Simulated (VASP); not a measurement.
# YS (Fm-3m) in VASP: further runs

YS is run at these levels: r2SCAN; tasks: single point.

Program: VASP 6.6.1. These are calculated values, not measurements. Logs are shortened: lines on timing, memory, paths and dates and some standing lists are left out, and cuts for length are marked.

**1. The cell of the first run**

The structure is cubic, space group Fm-3m (No. 225). Conventional cell: a = 5.067 Å, b = 5.067 Å, c = 5.067 Å, α = 90.00°, β = 90.00°, γ = 90.00°. Y (site symmetry m-3m) has 6 S at 2.53 Å within 3.3 Å. S (site symmetry m-3m) has 6 Y at 2.53 Å within 3.3 Å.

**2. Single point, r2SCAN**

Input file POSCAR:

```
YS
1.0
    0.0000000000      2.5335488093      2.5335488093
    2.5335488093      0.0000000000      2.5335488093
    2.5335488093      2.5335488093      0.0000000000
Y S
1 1
Direct
    0.0000000000      0.0000000000      0.0000000000
    0.5000000000      0.5000000000      0.5000000000
```

Input file INCAR.step1:

```
PREC = Accurate
ENCUT = 520
ISMEAR = 0
SIGMA = 0.05
LREAL = False
LASPH = True
NELM = 100
NBANDS = 16
GGA = PE
ALGO = Normal
EDIFF = 1E-4
LWAVE = True
LCHARG = False
```

Input file INCAR.step2:

```
PREC = Accurate
ENCUT = 520
EDIFF = 1E-7
ISMEAR = 0
SIGMA = 0.05
LREAL = False
LASPH = True
NELM = 100
ALGO = Normal
ISIF = 2
LWAVE = False
LCHARG = True
METAGGA = R2SCAN
LMIXTAU = True
LELF = True
LVHAR = True
NBANDS = 16
ISTART = 1
```

Input file KPOINTS:

```
regular mesh
0
Gamma
  7 7 7
```

Potentials or basis: VASP PAW PBE potentials, release 64 (Y_sv, S).

Run with:

```sh
> cat potpaw_PBE.64/Y_sv/POTCAR potpaw_PBE.64/S/POTCAR > POTCAR
> cp INCAR.step1 INCAR
> mpirun -np 1 vasp_std > vasp.out
> cp INCAR.step2 INCAR
> mpirun -np 1 vasp_std > vasp.out
```

OUTCAR:

```text
PREC = Accurate
   ENCUT = 520
   EDIFF = 1E-7
   ISMEAR = 0
   LREAL = False
   LASPH = True
   NELM = 100
   ISIF = 2
   METAGGA = R2SCAN
   ISTART = 1

 ion  position               nearest neighbor table
   1  0.000  0.000  0.000-   2 2.53   2 2.53   2 2.53   2 2.53   2 2.53   2 2.53
   2  0.500  0.500  0.500-   1 2.53   1 2.53   1 2.53   1 2.53   1 2.53   1 2.53

  LATTYP: Found a face centered cubic cell.
 ALAT       =     5.0670976186

  Lattice vectors:

 A1 = (   0.0000000000,   2.5335488093,   2.5335488093)
 A2 = (   2.5335488093,   0.0000000000,   2.5335488093)
 A3 = (   2.5335488093,   2.5335488093,   0.0000000000)

Analysis of symmetry for initial positions (statically):
=====================================================================
 Subroutine PRICEL returns:
 Original cell was already a primitive cell.

 Routine SETGRP: Setting up the symmetry group for a
 face centered cubic supercell.

 Subroutine GETGRP returns: Found 48 space group operations
 (whereof 48 operations were pure point group operations)
 out of a pool of 48 trial point group operations.

The static configuration has the point symmetry O_h .

Analysis of symmetry for dynamics (positions and initial velocities):
=====================================================================
 Subroutine PRICEL returns:
 Original cell was already a primitive cell.

 Routine SETGRP: Setting up the symmetry group for a
 face centered cubic supercell.

 Subroutine GETGRP returns: Found 48 space group operations
 (whereof 48 operations were pure point group operations)
 out of a pool of 48 trial point group operations.

The dynamic configuration has the point symmetry O_h .

 Subroutine INISYM returns: Found 48 space group operations
 (whereof 48 operations are pure point group operations),
 and found     1 'primitive' translations

----------------------------------------------------------------------------------------

                                     Primitive cell

  volume of cell :      32.5250

  direct lattice vectors                    reciprocal lattice vectors
     0.000000000  2.533548809  2.533548809    -0.197351635  0.197351635  0.197351635
     2.533548809  0.000000000  2.533548809     0.197351635 -0.197351635  0.197351635
     2.533548809  2.533548809  0.000000000     0.197351635  0.197351635 -0.197351635

  length of vectors
     3.582979087  3.582979087  3.582979087     0.341823059  0.341823059  0.341823059

  position of ions in fractional coordinates (direct lattice)
     0.000000000  0.000000000  0.000000000
     0.500000000  0.500000000  0.500000000
[... 72 lines left out ...]
   EDIFF  = 0.1E-06   stopping-criterion for ELM
   LREAL  =      F    real-space projection
   EDIFFG = 0.1E-05   stopping-criterion for IOM
   NSW    =      0    number of steps for IOM
   IBRION =     -1    ionic relax: 0-MD 1-quasi-New 2-CG
   NFREE  =      0    steps in history (QN), initial steepest desc. (CG)
   ISIF   =      2    stress and relaxation
   ISYM   =      2    0-nonsym 1-usesym 2-fastsym
   POTIM  = 0.5000    time-step for ionic-motion
   TEBEG  =    0.0;   TEEND  =   0.0 temperature during run
   PSTRESS=    0.0 pullay stress
   NELECT =      17.0000    total number of electrons
   NUPDOWN=      -1.0000    fix difference up-down
   EMIN   =  10.00;   EMAX   =-10.00  energy-range for DOS
   EFERMI =   0.00;   METHOD = LEGACY
   ISMEAR =     0;   SIGMA  =   0.05  broadening in eV -4-tet -1-fermi 0-gaus
   EFERMI_NEDOS =   21; number of points for ismear=-14 and -15
   IALGO  =     38    algorithm
   IMIX   =      4    mixing-type and parameters
     AMIX     =   0.40;   BMIX     =  1.00
     AMIX_MAG =   1.60;   BMIX_MAG =  1.00
  volume/ion in A,a.u.               =      16.26       109.74
  Fermi-wavevector in a.u.,A,eV,Ry     =   1.318718  2.492015 23.660757  1.739017
  Thomas-Fermi vector in A             =   2.448668
   LORBIT       =      0    0 simple, 1 ext, 2 COOP (PROOUT), +10 PAW based schemes
   METAGGA = R2SCAN    functional components
   LHFCALC =     F    Hartree Fock is set to
   AEXX    =    0.0000 exact exchange contribution
   IVDW    =     0    specifies the selected vdW correction
   LEPSILON=     F    determine dielectric tensor
   LRPA    =     F    only Hartree local field effects (RPA)
 non-spin polarized calculation
 Gauss-broadening in eV      SIGMA  =   0.05
  energy-cutoff  :      520.00
  volume of cell :       32.53
 maximum number of plane-waves:       893
   NGX = 13   NGY = 13   NGZ = 13

 number of electron      17.0000001 magnetization

 Free energy of the ion-electron system (eV)
  ---------------------------------------------------
  ext. energy  EPLUGINS =         0.00000000
  ---------------------------------------------------
  free energy    TOTEN  =       -31.74432340 eV

  energy without entropy =      -31.74310493  energy(sigma->0) =      -31.74371417

 E-fermi :   9.1576     XC(G=0): -12.3276

 val. band max:        9.1434592148   @ k =   0.1429   0.0000   0.0000
 cond. band min:       9.2812915449   @ k =   0.4286   0.1429   0.0000
 fundamental gap:      0.1378323301
 Fermi energy:         9.1576444831

 k-point     1 :       0.0000    0.0000    0.0000
  band No.  band energies     occupation
      1     -35.1714      2.00000
      2     -14.4381      2.00000
      3     -14.4381      2.00000
      4     -14.4381      2.00000
      5      -7.7571      2.00000
      6       5.3526      2.00000
[... 357 lines left out ...]
      3     -15.0340      2.00000
      4     -14.7412      2.00000
      5      -6.3322      2.00000
      6       2.4176      2.00000
[... 8 lines left out ...]
     15      18.8555      0.00000
     16      20.1765      0.00000

------------------------ aborting loop because EDIFF is reached ----------------------------------------

  FORCE on cell =-STRESS in cart. coord.  units (eV):
  Direction    XX          YY          ZZ          XY          YZ          ZX
  --------------------------------------------------------------------------------------
  -------------------------------------------------------------------------------------
  Total        9.0986104      9.0986104      9.0986104     -0.0000000     -0.0000000     -0.0000000
  in kB      448.1958489    448.1958489    448.1958489     -0.0000000     -0.0000000     -0.0000000
  external PRESSURE =     448.1958489 kB  Pullay stress =       0.0000000 kB

 VOLUME and BASIS-vectors are now :
 -----------------------------------------------------------------------------
  energy-cutoff  :      520.00
  volume of cell :       32.53
      direct lattice vectors                 reciprocal lattice vectors
     0.000000000  2.533548809  2.533548809    -0.197351635  0.197351635  0.197351635
     2.533548809  0.000000000  2.533548809     0.197351635 -0.197351635  0.197351635
     2.533548809  2.533548809  0.000000000     0.197351635  0.197351635 -0.197351635

 POSITION                                       TOTAL-FORCE (eV/Angst)
 -----------------------------------------------------------------------------------
      0.00000      0.00000      0.00000         0.000000      0.000000     -0.000000
      2.53355      2.53355      2.53355        -0.000000     -0.000000      0.000000
 -----------------------------------------------------------------------------------
    total drift:                                0.000000      0.000000      0.000000

  FREE ENERGIE OF THE ION-ELECTRON SYSTEM (eV)
  ---------------------------------------------------
  free  energy   TOTEN  =       -31.7443233982 eV

  energy  without entropy=      -31.7431049331  energy(sigma->0) =      -31.74371417
```

OUTCAR.step1:

```text
PREC = Accurate
   ENCUT = 520
   ISMEAR = 0
   LREAL = False
   LASPH = True
[... 594 lines left out ...]
      0.00000      0.00000      0.00000         0.000000      0.000000      0.000000
      2.53355      2.53355      2.53355        -0.000000     -0.000000     -0.000000
 -----------------------------------------------------------------------------------
    total drift:                                0.000000      0.000000      0.000000

  FREE ENERGIE OF THE ION-ELECTRON SYSTEM (eV)
  ---------------------------------------------------
  free  energy   TOTEN  =       -13.5508305944 eV

  energy  without entropy=      -13.5495940784  energy(sigma->0) =      -13.55021234
```

Wall time 40 s (1 thread of Intel Xeon 6975P-C (Granite Rapids), shared host); peak memory 0.18 GiB.

Results:

```yaml
Free_energy: -31.7443 eV
Pressure: 44.8 GPa
Band_gap_on_the_k_mesh: zero (an odd number of electrons rules out a gap without spin polarisation)
```

Caveat: the cell stands under pressure; the PAW data sets were made with another functional, which shifts forces and pressure a little.

**3. Single point, r2SCAN**

This run uses another cell than the first one, of 17.31 Å³/atom.

Input file POSCAR:

```
YS
1.0
    0.0000000000      2.5868150725      2.5868150725
    2.5868150725      0.0000000000      2.5868150725
    2.5868150725      2.5868150725      0.0000000000
Y S
1 1
Direct
    0.0000000000      0.0000000000      0.0000000000
    0.5000000000      0.5000000000      0.5000000000
```

Input file INCAR.step1:

```
ALGO = Normal ; EDIFF = 1E-4
ENCUT = 520 ; GGA = PE
ISMEAR = 0 ; LASPH = True
LCHARG = False ; LREAL = False
LWAVE = True ; NBANDS = 16
NELM = 100 ; PREC = Accurate
SIGMA = 0.05
```

Input file INCAR.step2:

```
ALGO = Normal ; EDIFF = 1E-6
ENCUT = 520 ; ISIF = 2
ISMEAR = 0 ; ISTART = 1
LASPH = True ; LCHARG = False
LMIXTAU = True ; LREAL = False
LWAVE = False ; METAGGA = R2SCAN
NBANDS = 16 ; NELM = 100
PREC = Accurate ; SIGMA = 0.05
```

Input file KPOINTS:

```
k-points
0
Gamma
  7 7 7
```

Potentials or basis: VASP PAW PBE potentials, release 64 (Y_sv, S).

Run with:

```sh
> cat potpaw_PBE.64/Y_sv/POTCAR potpaw_PBE.64/S/POTCAR > POTCAR
> cp INCAR.step1 INCAR
> mpirun -np 1 vasp_std > vasp.out
> cp INCAR.step2 INCAR
> mpirun -np 1 vasp_std > vasp.out
```

OUTCAR:

```text
EDIFF = 1E-6
   ENCUT = 520
   ISIF = 2
   ISMEAR = 0
   ISTART = 1
   LASPH = True
   LREAL = False
   METAGGA = R2SCAN
   NELM = 100
   PREC = Accurate

 ion  position               nearest neighbor table
   1  0.000  0.000  0.000-   2 2.59   2 2.59   2 2.59   2 2.59   2 2.59   2 2.59
   2  0.500  0.500  0.500-   1 2.59   1 2.59   1 2.59   1 2.59   1 2.59   1 2.59

  LATTYP: Found a face centered cubic cell.
 ALAT       =     5.1736301450

  Lattice vectors:

 A1 = (   0.0000000000,   2.5868150725,   2.5868150725)
 A2 = (   2.5868150725,   0.0000000000,   2.5868150725)
 A3 = (   2.5868150725,   2.5868150725,   0.0000000000)

Analysis of symmetry for initial positions (statically):
=====================================================================
 Subroutine PRICEL returns:
 Original cell was already a primitive cell.

 Routine SETGRP: Setting up the symmetry group for a
 face centered cubic supercell.

 Subroutine GETGRP returns: Found 48 space group operations
 (whereof 48 operations were pure point group operations)
 out of a pool of 48 trial point group operations.

The static configuration has the point symmetry O_h .

Analysis of symmetry for dynamics (positions and initial velocities):
=====================================================================
 Subroutine PRICEL returns:
 Original cell was already a primitive cell.

 Routine SETGRP: Setting up the symmetry group for a
 face centered cubic supercell.

 Subroutine GETGRP returns: Found 48 space group operations
 (whereof 48 operations were pure point group operations)
 out of a pool of 48 trial point group operations.

The dynamic configuration has the point symmetry O_h .

 Subroutine INISYM returns: Found 48 space group operations
 (whereof 48 operations are pure point group operations),
 and found     1 'primitive' translations

----------------------------------------------------------------------------------------

[... 105 lines left out ...]
   IMIX   =      4    mixing-type and parameters
     AMIX     =   0.40;   BMIX     =  1.00
     AMIX_MAG =   1.60;   BMIX_MAG =  1.00
  volume/ion in A,a.u.               =      17.31       116.81
  Fermi-wavevector in a.u.,A,eV,Ry     =   1.291563  2.440701 22.696371  1.668136
  Thomas-Fermi vector in A             =   2.423326
   LORBIT       =      0    0 simple, 1 ext, 2 COOP (PROOUT), +10 PAW based schemes
   METAGGA = R2SCAN    functional components
   LHFCALC =     F    Hartree Fock is set to
   AEXX    =    0.0000 exact exchange contribution
   IVDW    =     0    specifies the selected vdW correction
   LEPSILON=     F    determine dielectric tensor
   LRPA    =     F    only Hartree local field effects (RPA)
 non-spin polarized calculation
 Gauss-broadening in eV      SIGMA  =   0.05
  energy-cutoff  :      520.00
  volume of cell :       34.62
 maximum number of plane-waves:       950
   NGX = 13   NGY = 13   NGZ = 13

 number of electron      16.9999999 magnetization

 Free energy of the ion-electron system (eV)
  ---------------------------------------------------
  ext. energy  EPLUGINS =         0.00000000
  ---------------------------------------------------
  free energy    TOTEN  =       -32.22858098 eV

  energy without entropy =      -32.22724985  energy(sigma->0) =      -32.22791541

 E-fermi :   8.6750     XC(G=0): -11.9856

 val. band max:        8.6618542267   @ k =   0.1429   0.0000   0.0000
 cond. band min:       8.7609564457   @ k =   0.4286   0.1429   0.0000
 fundamental gap:      0.0991022190
 Fermi energy:         8.6749948638

 k-point     1 :       0.0000    0.0000    0.0000
  band No.  band energies     occupation
      1     -35.9153      2.00000
      2     -15.1957      2.00000
      3     -15.1957      2.00000
      4     -15.1957      2.00000
      5      -8.1151      2.00000
      6       4.7349      2.00000
[... 357 lines left out ...]
      3     -15.6684      2.00000
      4     -15.4346      2.00000
      5      -6.8282      2.00000
      6       1.9892      2.00000
[... 8 lines left out ...]
     15      17.8404      0.00000
     16      18.8946      0.00000

------------------------ aborting loop because EDIFF is reached ----------------------------------------

  FORCE on cell =-STRESS in cart. coord.  units (eV):
  Direction    XX          YY          ZZ          XY          YZ          ZX
  --------------------------------------------------------------------------------------
  -------------------------------------------------------------------------------------
  Total        6.4535852      6.4535852      6.4535852      0.0000000      0.0000000      0.0000000
  in kB      298.6657937    298.6657937    298.6657937      0.0000000      0.0000000      0.0000000
  external PRESSURE =     298.6657937 kB  Pullay stress =       0.0000000 kB

 VOLUME and BASIS-vectors are now :
 -----------------------------------------------------------------------------
  energy-cutoff  :      520.00
  volume of cell :       34.62
      direct lattice vectors                 reciprocal lattice vectors
     0.000000000  2.586815072  2.586815072    -0.193287879  0.193287879  0.193287879
     2.586815072  0.000000000  2.586815072     0.193287879 -0.193287879  0.193287879
     2.586815072  2.586815072  0.000000000     0.193287879  0.193287879 -0.193287879

 POSITION                                       TOTAL-FORCE (eV/Angst)
 -----------------------------------------------------------------------------------
      0.00000      0.00000      0.00000        -0.000000     -0.000000     -0.000000
      2.58682      2.58682      2.58682         0.000000      0.000000      0.000000
 -----------------------------------------------------------------------------------
    total drift:                                0.000000      0.000000      0.000000

  FREE ENERGIE OF THE ION-ELECTRON SYSTEM (eV)
  ---------------------------------------------------
  free  energy   TOTEN  =       -32.2285809791 eV

  energy  without entropy=      -32.2272498469  energy(sigma->0) =      -32.22791541
```

OSZICAR.step1:

```text
N       E                     dE             d eps       ncg     rms          rms(c)
DAV:   1     0.618578175499E+02    0.61858E+02   -0.83965E+03   640   0.101E+03
DAV:   2    -0.115600209058E+02   -0.73418E+02   -0.69143E+02   864   0.211E+02
DAV:   3    -0.146151576287E+02   -0.30551E+01   -0.30399E+01   792   0.340E+01
DAV:   4    -0.147109013658E+02   -0.95744E-01   -0.95693E-01   816   0.625E+00
DAV:   5    -0.147143554456E+02   -0.34541E-02   -0.34541E-02   856   0.919E-01    0.388E+01
DAV:   6    -0.140542184608E+02    0.66014E+00   -0.90979E-01   760   0.655E+00    0.269E+01
DAV:   7    -0.140377611971E+02    0.16457E-01   -0.49884E-01   952   0.465E+00    0.515E+00
DAV:   8    -0.140137746297E+02    0.23987E-01   -0.11504E-01   760   0.240E+00    0.335E-01
DAV:   9    -0.140135422402E+02    0.23239E-03   -0.67251E-03   688   0.600E-01    0.252E-01
DAV:  10    -0.140135394206E+02    0.28196E-05   -0.28282E-04   880   0.107E-01
   1 F= -.14013539E+02 E0= -.14012778E+02  d E =-.152342E-02
```

It took 34 s on 1 thread of Intel Xeon 6975P-C (Granite Rapids), shared host; peak memory 0.18 GiB.

Results:

| Property | Result |
| --- | --- |
| Free energy | -32.2286 eV |
| Pressure | 29.9 GPa |
| Band gap on the k mesh | zero (an odd number of electrons rules out a gap without spin polarisation) |

Caveat: the cell stands under pressure; the PAW data sets were made with another functional, which shifts forces and pressure a little.

**4. Single point, r2SCAN**

This run uses another cell than the first one, of 18.76 Å³/atom.

Input file POSCAR:

```
YS
1.0
    0.0000000000      2.6572252827      2.6572252827
    2.6572252827      0.0000000000      2.6572252827
    2.6572252827      2.6572252827      0.0000000000
Y S
1 1
Direct
    0.0000000000      0.0000000000      0.0000000000
    0.5000000000      0.5000000000      0.5000000000
```

Input file INCAR.step1:

```
SYSTEM = YS
  PREC = Accurate
  ENCUT = 520
  ISMEAR = 0
  SIGMA = 0.05
  LREAL = .FALSE.
  LASPH = .TRUE.
  NELM = 80
  NBANDS = 16
  GGA = PE
  ALGO = Normal
  EDIFF = 1E-4
  LWAVE = .TRUE.
  LCHARG = .FALSE.
```

Input file INCAR.step2:

```
SYSTEM = YS
  PREC = Accurate
  ENCUT = 520
  EDIFF = 1E-7
  ISMEAR = 0
  SIGMA = 0.05
  LREAL = .FALSE.
  LASPH = .TRUE.
  NELM = 80
  ALGO = Normal
  ISIF = 2
  LWAVE = .FALSE.
  LCHARG = .TRUE.
  METAGGA = R2SCAN
  LMIXTAU = .TRUE.
  LELF = .TRUE.
  LVHAR = .TRUE.
  NBANDS = 16
  ISTART = 1
```

Input file KPOINTS:

```
Automatic mesh
0
G
  7 7 7
  0 0 0
```

Run with:

```sh
> cat potpaw_PBE.64/Y_sv/POTCAR potpaw_PBE.64/S/POTCAR > POTCAR
> cp INCAR.step1 INCAR
> mpirun -np 1 vasp_std > vasp.out
> cp INCAR.step2 INCAR
> mpirun -np 1 vasp_std > vasp.out
```

Wall time 47 s (1 thread of Intel Xeon 6975P-C (Granite Rapids), shared host); peak memory 0.18 GiB.

It converged, with:

```
Free energy            : -32.6265 eV
Pressure               : 14.9 GPa
Band gap on the k mesh : zero (an odd number of electrons rules out a gap without spin polarisation)
```

Levels at points of the mesh, in eV from the Fermi level:
| k point | band 6 | band 7 | band 8 | band 9 | band 10 | band 11 | band 12 | band 13 |
| --- | --- | --- | --- | --- | --- | --- | --- | --- |
| (0.00, 0.00, 0.00) | -4.06 | -4.06 | -4.06 | -0.46 | -0.46 | -0.46 | 0.52 | 0.52 |

Caveat: the cell stands under pressure; the PAW data sets were made with another functional, which shifts forces and pressure a little.

[end of part 1 of 2]
